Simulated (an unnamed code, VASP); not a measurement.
## Cross-check of Te2Mo (2H-MoTe2 bilayer, 2H (AA')) between VASP and the unnamed code

Wanted: the spread between two codes on one cell, functional and k mesh. The cell is taken from a series of runs on this material, whose earlier steps may have relaxed, scaled, displaced or heated it; both programs get it as it stands.

Program: the unnamed code. Level of theory: plane waves, with VASP 6.6.1 beside it; PBEsol with D3(BJ). Results are calculated unless marked as measured.

### 1. Starting point

The cell holds 6 atoms: 4 Te and 2 Mo. Its edges and angles: a = 3.440 Å, b = 3.440 Å, c = 28.295 Å, α = 90.0°, β = 90.0°, γ = 120.0°. Vacuum lies along c.

### 2. VASP: single point, PBEsol with D3(BJ)

A single point takes one fixed geometry, so differences don't come from the geometry; what else differs is listed under the comparison.

Lines of VASP's logs that name or quote its potential files are left out.

The input, INCAR:

```
SYSTEM = Te2Mo
PREC = Accurate
ENCUT = 400
EDIFF = 1E-06
NELM = 120
ISMEAR = -1
SIGMA = 0.05
LREAL = .FALSE.
ALGO = Normal
GGA = PS
IVDW = 12
NBANDS = 32
LASPH = .TRUE.
LORBIT = 11
LWAVE = .FALSE.
LCHARG = .FALSE.
ISIF = 2
LDIPOL = .TRUE.
IDIPOL = 3
DIPOL = 0.5 0.5 0.5
LVHAR = .TRUE.
GGA_COMPAT = .FALSE.
EFERMI = MIDGAP
NELMDL = -8
KPAR = 2
```

The input, POSCAR:

```
Te2Mo
1.0
    3.4397706796      0.0000000000      0.0000000000
   -1.7198853398      2.9789287917      0.0000000000
    0.0000000000      0.0000000000     28.2953176773
Te Mo
4 2
Direct
    0.3333333333      0.6666666666      0.3180738277
    0.3333333333      0.6666666666      0.4464189242
    0.9999999999      1.0000000000      0.5535810758
    0.9999999999      1.0000000000      0.6819261723
    0.9999999999      1.0000000000      0.3821796477
    0.3333333333      0.6666666666      0.6178203523
```

The input, KPOINTS:

```
Automatic mesh
0
Gamma
18 18 1
0 0 0
```

The projector-augmented-wave data sets are Te and Mo_sv (PBE family, release 64).

Command:

```bash
$ mpirun -np 2 vasp_std
```

Numbers of over 12 decimals in the logs are rounded to 6 here.

What it wrote:

```text
[banner, memory and clock lines left out]
running    2 mpi-ranks, on    1 nodes
 distrk:  each k-point on    1 cores,    2 groups
 distr:  one band on    1 cores,    1 groups

 POSCAR found type information on POSCAR TeMo
 POSCAR found :  2 types and       6 ions
|                                                                             |
|               ----> ADVICE to this user running VASP <----                  |
|                                                                             |
|     You enforced a specific xc type in the INCAR file but a different       |
|     [... a line on the potential file left out ...]
|     I HOPE YOU KNOW WHAT YOU ARE DOING!                                     |
|                                                                             |

 LDA part: xc-table for (Slater+PW92), standard interpolation
 POSCAR, INCAR and KPOINTS ok, starting setup
 FFT: planning ... GRIDC
 FFT: planning ... GRID_SOFT
 FFT: planning ... GRID
 WAVECAR not read
 entering main loop
       N       E                     dE             d eps       ncg     rms          rms(c)
DAV:   1     0.344440059260E+03    0.34444E+03   -0.23484E+04  3024   0.109E+03
DAV:   2    -0.169812900161E+02   -0.36142E+03   -0.35437E+03  3032   0.274E+02
DAV:   3    -0.398256134547E+02   -0.22844E+02   -0.22560E+02  2992   0.617E+01
DAV:   4    -0.406806543932E+02   -0.85504E+00   -0.85159E+00  3456   0.115E+01
DAV:   5    -0.406938941669E+02   -0.13240E-01   -0.13232E-01  3144   0.164E+00
DAV:   6    -0.406943886431E+02   -0.49448E-03   -0.49437E-03  3488   0.251E-01
DAV:   7    -0.406943993332E+02   -0.10690E-04   -0.10690E-04  3136   0.406E-02
DAV:   8    -0.406943997236E+02   -0.39047E-06   -0.39030E-06  2712   0.670E-03    0.246E+01
DAV:   9    -0.396989747219E+02    0.99543E+00   -0.68445E+00  2680   0.137E+01    0.922E+00
DAV:  10    -0.396813920171E+02    0.17583E-01   -0.68169E+00  2560   0.107E+01    0.632E+00
DAV:  11    -0.392404898430E+02    0.44090E+00   -0.17342E+00  2688   0.614E+00    0.332E+00
DAV:  12    -0.392536090100E+02   -0.13119E-01   -0.34849E-01  3104   0.254E+00    0.174E+00
DAV:  13    -0.392346279033E+02    0.18981E-01   -0.85731E-02  2832   0.148E+00    0.475E-01
DAV:  14    -0.392348188596E+02   -0.19096E-03   -0.59301E-03  3224   0.384E-01    0.390E-01
[...]
DAV:  21    -0.392351257500E+02   -0.23394E-04   -0.48225E-06  2576   0.575E-03    0.278E-02
DAV:  22    -0.392351565236E+02   -0.30774E-04   -0.13558E-06  1968   0.452E-03    0.124E-02
DAV:  23    -0.392351812511E+02   -0.24727E-04   -0.14457E-06  1984   0.472E-03    0.544E-03
DAV:  24    -0.392351904985E+02   -0.92474E-05   -0.17063E-06  1992   0.480E-03    0.699E-03
DAV:  25    -0.392351938085E+02   -0.33100E-05   -0.18861E-07  1664   0.173E-03    0.467E-03
DAV:  26    -0.392351958227E+02   -0.20142E-05   -0.17965E-07  1760   0.130E-03    0.193E-03
DAV:  27    -0.392351993998E+02   -0.35771E-05   -0.32504E-07  1608   0.236E-03    0.299E-03
DAV:  28    -0.392352000849E+02   -0.68504E-06   -0.40150E-08  1448   0.752E-04
   1 F= -.41993396E+02 E0= -.41993351E+02  d E =-.891039E-04
```

Parts of OUTCAR (step 2):

```text
ion  position               nearest neighbor table
   1  0.333  0.667  0.318-   5 2.69   5 2.69   5 2.69   2 3.63
   2  0.333  0.667  0.446-   5 2.69   5 2.69   5 2.69   3 3.62   3 3.62   3 3.62   1 3.63
   3  1.000  0.000  0.554-   6 2.69   6 2.69   6 2.69   2 3.62   2 3.62   2 3.62   4 3.63
   4  1.000  0.000  0.682-   6 2.69   6 2.69   6 2.69   3 3.63
   5  1.000  0.000  0.382-   1 2.69   1 2.69   1 2.69   2 2.69   2 2.69   2 2.69
   6  0.333  0.667  0.618-   4 2.69   4 2.69   4 2.69   3 2.69   3 2.69   3 2.69

  LATTYP: Found a hexagonal cell.
 ALAT       =     3.4397706796
 C/A-ratio  =     8.2259314102

 Subroutine GETGRP returns: Found 12 space group operations
 (whereof  6 operations were pure point group operations)

The static configuration has the point symmetry C_3v.
 The point group associated with its full space group is D_3d.

 Found     37 irreducible k-points:

   k-points           NKPTS =     37   k-points in BZ     NKDIM =     37   number of bands    NBANDS=     32

   dimension x,y,z NGX =    24 NGY =   24 NGZ =  192
   dimension x,y,z NGXF=    48 NGYF=   48 NGZF=  384

   ENCUT  =  400.0 eV  29.40 Ry    5.42 a.u.   5.61  5.61 46.14*2*pi/ulx,y,z

   NELECT =      52.0000    total number of electrons

 k-points in reciprocal lattice and weights: Automatic mesh
   0.00000000  0.00000000  0.00000000       0.003
   0.05555556  0.00000000  0.00000000       0.019
   0.11111111  0.00000000  0.00000000       0.019
   0.16666667  0.00000000  0.00000000       0.019
   0.22222222  0.00000000  0.00000000       0.019
   0.27777778  0.00000000  0.00000000       0.019
   0.33333333  0.00000000  0.00000000       0.019
   0.38888889  0.00000000  0.00000000       0.019
   0.44444444  0.00000000  0.00000000       0.019
[...]
0.33333333  0.27777778  0.00000000       0.037
   0.33333333  0.33333333  0.00000000       0.006

 dipolmoment           0.000000      0.000000      0.000000 electrons x Angstroem

 average (electrostatic) potential at core
       1 -92.1749       2 -92.2109       3 -92.2109       4 -92.1749       5 -79.3498
       6 -79.3498

 E-fermi :   2.3188

 k-point     1 :       0.0000    0.0000    0.0000
  band No.  band energies     occupation
    ...
     22       0.9104      2.00000
     23       0.9104      2.00000
     24       0.9430      2.00000
     25       0.9430      2.00000
     26       2.0147      1.99545
     27       4.9864      0.00000
     28       4.9864      0.00000
     29       5.1687      0.00000
     30       5.1687      0.00000
     31       5.3500      0.00000
    ...

 k-point     2 :       0.0556    0.0000    0.0000
  band No.  band energies     occupation
    ...
     22       0.8453      2.00000
     23       0.8812      2.00000
     24       0.9454      2.00000
     25       0.9741      2.00000
     26       2.0032      1.99638
     27       4.7648      0.00000
     28       4.9474      0.00000
     29       4.9590      0.00000
     30       5.0719      0.00000
     31       5.2104      0.00000
    ...

 k-point     3 :       0.1111    0.0000    0.0000
  band No.  band energies     occupation
    ...
     22       0.7126      2.00000
     23       0.7677      2.00000
     24       0.9683      2.00000
     25       0.9923      2.00000
     26       1.8878      1.99964
     27       4.3757      0.00000
     28       4.4499      0.00000
     29       4.4862      0.00000
     30       4.5912      0.00000
     31       4.7723      0.00000
    ...

 Edisp (eV)   -2.75820

  Total      -0.09852    -0.09852     0.01923     0.00000    -0.00000     0.00000
  in kB      -0.54441    -0.54441     0.10626     0.00000    -0.00000     0.00000
  external pressure =       -0.33 kB  Pullay stress =        0.00 kB

  energy-cutoff  :      400.00
  volume of cell :      289.94
      direct lattice vectors                 reciprocal lattice vectors
     3.439770680  0.000000000  0.000000000     0.290717054  0.167845570  0.000000000
    -1.719885340  2.978928792  0.000000000     0.000000000  0.335691139  0.000000000
     0.000000000  0.000000000 28.295317677     0.000000000  0.000000000  0.035341536

 POSITION                                       TOTAL-FORCE (eV/Angst)
 -----------------------------------------------------------------------------------
     -0.00000      1.98595      9.00000         0.000000     -0.000000     -0.031876
     -0.00000      1.98595     12.63157        -0.000000      0.000000      0.031415
      3.43977      0.00000     15.66375        -0.000000     -0.000000     -0.031415
      3.43977      0.00000     19.29532        -0.000000     -0.000000      0.031876
      3.43977      0.00000     10.81389        -0.000000      0.000000     -0.001469
     -0.00000      1.98595     17.48142         0.000000      0.000000      0.001469
 -----------------------------------------------------------------------------------
    total drift:                                0.000001      0.000000     -0.000000

  FREE ENERGIE OF THE ION-ELECTRON SYSTEM (eV)
  ---------------------------------------------------
  free  energy   TOTEN  =       -41.9933957579 eV

  energy  without entropy=      -41.9933066539  energy(sigma->0) =      -41.99335121

 vacuum level on the upper side and lower side of the slab         6.593         6.593

 total charge
# of ion       s       p       d       tot
------------------------------------------
    1        1.385   1.993   0.068   3.447
    2        1.388   1.983   0.075   3.446
    3        1.388   1.983   0.075   3.446
    4        1.385   1.993   0.068   3.447
    5        2.263   6.158   4.039  12.461
    6        2.263   6.158   4.039  12.461
--------------------------------------------------
tot         10.073  20.270   8.364  38.707

[... 3 further parts left out ...]
```

This run has no spin polarisation, so a moment on Mo, if there is one, isn't seen.

(Part 1 of 2 ends here.)

[Lines on the potential files, build, host, timing and source positions are cut from VASP's logs without a mark.]

[Logs are printed without paths, hosts, clocks, repeated set-up lines and the standing remarks that a program may print on its own settings, such as how far it seeks lower states.]

[Hosts, paths, dates, database ids (printed as entryN), source tags and the programs' standing remarks are cut or masked in the printed files.]

[VASP runs that did not converge can be left out without a line of their own.]
